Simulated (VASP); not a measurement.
Output of a VASP run:

### OUTCAR
```
 ion  position               nearest neighbor table
   1  0.000  0.000  0.000-   2 2.19   2 2.19   2 2.19   2 2.19   2 2.19   2 2.19
   2  0.500  0.500  0.500-   1 2.19   1 2.19   1 2.19   1 2.19   1 2.19   1 2.19
  LATTYP: Found a face centered cubic cell.
 ALAT       =     4.3900000000
 Subroutine PRICEL returns:
 Original cell was already a primitive cell.
 Subroutine GETGRP returns: Found 48 space group operations
The static configuration has the point symmetry O_h .
The dynamic configuration has the point symmetry O_h .
 Subroutine INISYM returns: Found 48 space group operations
 Subroutine IBZKPT returns following result:
 Found     84 irreducible k-points:

 Following reciprocal coordinates:
            Coordinates               Weight
  0.000000  0.000000  0.000000      1.000000
  0.076923  0.000000  0.000000      8.000000
  0.153846  0.000000  0.000000      8.000000
  0.230769  0.000000  0.000000      8.000000
  0.307692  0.000000  0.000000      8.000000
  0.384615  0.000000  0.000000      8.000000
  0.461538  0.000000  0.000000      8.000000
  0.076923  0.076923  0.000000      6.000000
  0.153846  0.076923  0.000000     24.000000
  0.230769  0.076923  0.000000     24.000000
  0.307692  0.076923  0.000000     24.000000
  0.384615  0.076923  0.000000     24.000000
  0.461538  0.076923  0.000000     24.000000
 -0.461538  0.076923  0.000000     24.000000
 -0.384615  0.076923  0.000000     24.000000
 -0.307692  0.076923  0.000000     24.000000
 -0.230769  0.076923  0.000000     24.000000
 -0.153846  0.076923  0.000000     24.000000
 -0.076923  0.076923  0.000000     12.000000
  0.153846  0.153846  0.000000      6.000000
  0.230769  0.153846  0.000000     24.000000
  0.307692  0.153846  0.000000     24.000000
  0.384615  0.153846  0.000000     24.000000
  0.461538  0.153846  0.000000     24.000000
 -0.461538  0.153846  0.000000     24.000000
 -0.384615  0.153846  0.000000     24.000000
 -0.307692  0.153846  0.000000     24.000000
 -0.230769  0.153846  0.000000     24.000000
 -0.153846  0.153846  0.000000     12.000000
  0.230769  0.230769  0.000000      6.000000
  0.307692  0.230769  0.000000     24.000000
  0.384615  0.230769  0.000000     24.000000
  0.461538  0.230769  0.000000     24.000000
 -0.461538  0.230769  0.000000     24.000000
 -0.384615  0.230769  0.000000     24.000000
 -0.307692  0.230769  0.000000     24.000000
 -0.230769  0.230769  0.000000     12.000000
  0.307692  0.307692  0.000000      6.000000
  0.384615  0.307692  0.000000     24.000000
  0.461538  0.307692  0.000000     24.000000
   k-points           NKPTS =     84   k-points in BZ     NKDIM =     84   number of bands    NBANDS=     13
   number of dos      NEDOS =    301   number of ions     NIONS =      2
   total plane-waves  NPLWV =  13824
   dimension x,y,z NGX =    24 NGY =   24 NGZ =   24
   dimension x,y,z NGXF=    48 NGYF=   48 NGZF=   48
   ions per type =               1   1
   PREC   = accura    normal or accurate (medium, high low for compatibility)
   ISTART =      0    job   : 0-new  1-cont  2-samecut
   ICHARG =      2    charge: 1-file 2-atom 10-const
   ISPIN  =      1    spin polarized calculation?
   LNONCOLLINEAR =      F non collinear calculations
   LSORBIT =      F    spin-orbit coupling
   INIWAV =      1    electr: 0-lowe 1-rand  2-diag
   ENCUT  =  520.0 eV  38.22 Ry    6.18 a.u.   5.77  5.77  5.77*2*pi/ulx,y,z
   NELM   =    100;   NELMIN=  2; NELMDL= -5     # of ELM steps
   EDIFF  = 0.1E-05   stopping-criterion for ELM
   LREAL  =      F    real-space projection
   NLSPLINE    = F    spline interpolate recip. space projectors
   LMAXMIX     =    4 max onsite mixed and CHGCAR
   VOSKOWN=      0    Vosko Wilk Nusair interpolation
   EDIFFG = -.1E-01   stopping-criterion for IOM
   NSW    =     60    number of steps for IOM
   NBLOCK =      1;   KBLOCK =     60    inner block; outer block
   IBRION =      2    ionic relax: 0-MD 1-quasi-New 2-CG
...
```

File OSZICAR:
```
       N       E                     dE             d eps       ncg     rms          rms(c)
DAV:   1     0.166740363200E+03    0.16674E+03   -0.10514E+04  2184   0.146E+03
DAV:   2    -0.142646138281E+02   -0.18100E+03   -0.17456E+03  2539   0.502E+02
DAV:   3    -0.234368352441E+02   -0.91722E+01   -0.86853E+01  3107   0.959E+01
DAV:   4    -0.239620832334E+02   -0.52525E+00   -0.52380E+00  3239   0.226E+01
DAV:   5    -0.239798794193E+02   -0.17796E-01   -0.17787E-01  3253   0.326E+00    0.129E+01
DAV:   6    -0.206835818542E+02    0.32963E+01   -0.15716E+01  3517   0.385E+01    0.459E+00
DAV:   7    -0.205475066711E+02    0.13608E+00   -0.81872E-01  3111   0.101E+01    0.277E+00
DAV:   8    -0.205361604426E+02    0.11346E-01   -0.17962E-01  2997   0.464E+00    0.854E-01
DAV:   9    -0.205324139636E+02    0.37465E-02   -0.35085E-02  3015   0.193E+00    0.457E-01
DAV:  10    -0.205326177320E+02   -0.20377E-03   -0.21504E-03  3239   0.598E-01    0.164E-01
DAV:  11    -0.205325034201E+02    0.11431E-03   -0.72796E-04  2791   0.273E-01    0.395E-02
DAV:  12    -0.205325016870E+02    0.17330E-05   -0.41151E-05  2946   0.780E-02    0.846E-03
DAV:  13    -0.205325019409E+02   -0.25386E-06   -0.24353E-06  2297   0.229E-02
   1 F= -.20532502E+02 E0= -.20532707E+02  d E =-.205325E+02
       N       E                     dE             d eps       ncg     rms          rms(c)
DAV:   1    -0.209237124014E+02   -0.39121E+00   -0.14987E+01  2354   0.569E+01    0.474E+00
DAV:   2    -0.205788262543E+02    0.34489E+00   -0.11531E+00  2827   0.152E+01    0.200E+00
DAV:   3    -0.204974657347E+02    0.81361E-01   -0.38545E-01  3880   0.634E+00    0.603E-01
DAV:   4    -0.205028738067E+02   -0.54081E-02   -0.14951E-02  4075   0.102E+00    0.470E-01
DAV:   5    -0.205054658914E+02   -0.25921E-02   -0.12462E-03  3609   0.299E-01    0.327E-01
DAV:   6    -0.205096708841E+02   -0.42050E-02   -0.87778E-03  3894   0.637E-01    0.898E-02
DAV:   7    -0.205097139258E+02   -0.43042E-04   -0.29088E-04  2549   0.172E-01    0.290E-02
DAV:   8    -0.205097073177E+02    0.66081E-05   -0.17729E-05  3716   0.507E-02    0.220E-03
DAV:   9    -0.205097084667E+02   -0.11490E-05   -0.16828E-06  2122   0.680E-03    0.207E-03
DAV:  10    -0.205097086898E+02   -0.22304E-06   -0.13082E-07  1187   0.497E-03
   2 F= -.20509709E+02 E0= -.20509955E+02  d E =0.227933E-01
       N       E                     dE             d eps       ncg     rms          rms(c)
DAV:   1    -0.207352947380E+02   -0.22559E+00   -0.67912E+00  2249   0.380E+01    0.356E+00
DAV:   2    -0.205670778934E+02    0.16822E+00   -0.45288E-01  2675   0.973E+00    0.130E+00
DAV:   3    -0.205336080833E+02    0.33470E-01   -0.20574E-01  3556   0.462E+00    0.594E-01
DAV:   4    -0.205368739805E+02   -0.32659E-02   -0.54066E-03  2857   0.796E-01    0.332E-01
DAV:   5    -0.205402049805E+02   -0.33310E-02   -0.97240E-03  3879   0.556E-01    0.104E-01
DAV:   6    -0.205402280274E+02   -0.23047E-04   -0.11077E-04  2420   0.852E-02    0.114E-01
DAV:   7    -0.205402281202E+02   -0.92844E-07   -0.13432E-04  3171   0.175E-01    0.256E-02
DAV:   8    -0.205402328373E+02   -0.47171E-05   -0.47223E-06  2533   0.296E-02    0.664E-03
DAV:   9    -0.205402327064E+02    0.13088E-06   -0.36983E-07  1257   0.713E-03
   3 F= -.20540233E+02 E0= -.20540454E+02  d E =-.773077E-02
```

File OUTCAR:
```
------------------------ aborting loop because EDIFF is reached ----------------------------------------
  FORCE on cell =-STRESS in cart. coord.  units (eV):
  Direction    XX          YY          ZZ          XY          YZ          ZX
  --------------------------------------------------------------------------------------
  Total       -0.0107145     -0.0107145     -0.0107145     -0.0000000      0.0000000     -0.0000000
  in kB       -0.7960350     -0.7960350     -0.7960350     -0.0000000      0.0000000     -0.0000000
  external PRESSURE =      -0.7960350 kB  Pullay stress =       0.0000000 kB
  volume of cell :       21.57
      direct lattice vectors                 reciprocal lattice vectors
    -0.000000000  2.209226822  2.209226822    -0.226323524  0.226323524  0.226323524
     2.209226822  0.000000000  2.209226822     0.226323524 -0.226323524  0.226323524
     2.209226822  2.209226822  0.000000000     0.226323524  0.226323524 -0.226323524
  FREE ENERGIE OF THE ION-ELECTRON SYSTEM (eV)
  ---------------------------------------------------
  free  energy   TOTEN  =       -20.5402327064 eV

  energy  without entropy=      -20.5408965653  energy(sigma->0) =      -20.54045399

 reached required accuracy - stopping structural energy minimisation
```
(Selected blocks of OUTCAR.)

**POSCAR**
```
NbN
1
    0.0000000000     2.1950000000     2.1950000000
    2.1950000000     0.0000000000     2.1950000000
    2.1950000000     2.1950000000     0.0000000000
Nb N
1 1
Direct
  0.0000000000   0.0000000000   0.0000000000
  0.5000000000   0.5000000000   0.5000000000
```

Problem. Reconstruct the remaining input files.

Solution. One answer among several that fit: the input of the run itself, PBE GGA, plane waves, VASP's PBE PAW potentials (set 64).

**KPOINTS**
```
Automatic
0
gamma
13 13 13
```

INCAR:
```
SYSTEM = NbN
PREC = Accurate; ENCUT = 520; LREAL = .False.
LASPH = .True.
EDIFF = 1E-6; NELM = 100; ALGO = Normal
LMAXMIX = 4
ISMEAR = 1; SIGMA = 0.1
GGA = PE
IBRION = 2; NSW = 60; ISIF = 3
EDIFFG = -0.01
LWAVE = .False.; LCHARG = .False.
```

POTCAR, in this order: Nb_sv N (PBE.64 set). Program: vasp_std.

The compound is NbN in the rock salt structure, the cubic δ form, which competes with hexagonal ones. This run relaxes it. Symmetry was kept, so distortions that lower it aren't found. VASP warned that the highest band is occupied, so more bands are needed.
